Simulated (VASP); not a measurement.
All values below come from PBEsol GGA, VASP's PBE PAW potentials (set 64) (plane waves; VASP).

VASP ran on this input.

File KPOINTS:
```
Automatic mesh
0
Gamma
6 6 6
0 0 0
```

**INCAR**
```
# general
SYSTEM  = SrCl2
PREC    = Accurate
ENCUT   = 500
LREAL   = F
LASPH   = T

# electronic loop
EDIFF   = 1E-6
NELM    = 100
ALGO    = Normal
LMAXMIX = 4

# smearing
ISMEAR  = 0
SIGMA   = 0.05

# functional
GGA     = PS

# ions
IBRION  = 2
NSW     = 40
ISIF    = 3
EDIFFG  = -0.02
PSTRESS = 50

# output
LWAVE   = F
LCHARG  = F
```

POSCAR:
```
SrCl2
1
    0.0000000000     3.4601064366     3.4601064366
    3.4601064366     0.0000000000     3.4601064366
    3.4601064366     3.4601064366     0.0000000000
Sr Cl
1 2
Direct
  0.0000000000   0.0000000000   0.0000000000
  0.2500000000   0.2500000000   0.2500000000
  0.7500000000   0.7500000000   0.7500000000
```

POTCAR, in this order: Sr_sv Cl (PBE.64 set). Program: vasp_std.

Energy and stress use the plane-wave basis of the starting cell.

Problem. Estimate the energy per atom (σ→0), volume per atom, band gap (on the k-mesh).

Solution. 
The energy per atom (σ→0) comes out as -4.409 eV/atom and the band gap (on the k-mesh) is 5.23 eV. The volume per atom is 24.86 Å^3/atom.

**OSZICAR**
```
...
DAV:   1    -0.133080045751E+02   -0.14516E+00   -0.19012E+00   632   0.101E+01    0.223E+00
DAV:   2    -0.132416239902E+02    0.66381E-01   -0.15777E-01   624   0.269E+00    0.850E-01
DAV:   3    -0.132267880085E+02    0.14836E-01   -0.42844E-02   872   0.132E+00    0.708E-01
DAV:   4    -0.132269839317E+02   -0.19592E-03   -0.40056E-03   888   0.376E-01    0.432E-01
DAV:   5    -0.132273561846E+02   -0.37225E-03   -0.18082E-03   896   0.223E-01    0.500E-02
DAV:   6    -0.132273264891E+02    0.29695E-04   -0.11121E-04   896   0.790E-02    0.235E-02
DAV:   7    -0.132273259053E+02    0.58379E-06   -0.85455E-06   624   0.272E-02
   3 F= -.10899693E+02 E0= -.10899693E+02  d E =-.142715E+00
```

The compound is SrCl2 in the fluorite structure. This run relaxes it under an external pressure of 5 GPa. F and E0 in the last line of OSZICAR are therefore enthalpies, with the pressure–volume term; the energy per atom given above leaves that term out. Symmetry was kept, so distortions that lower it aren't found.
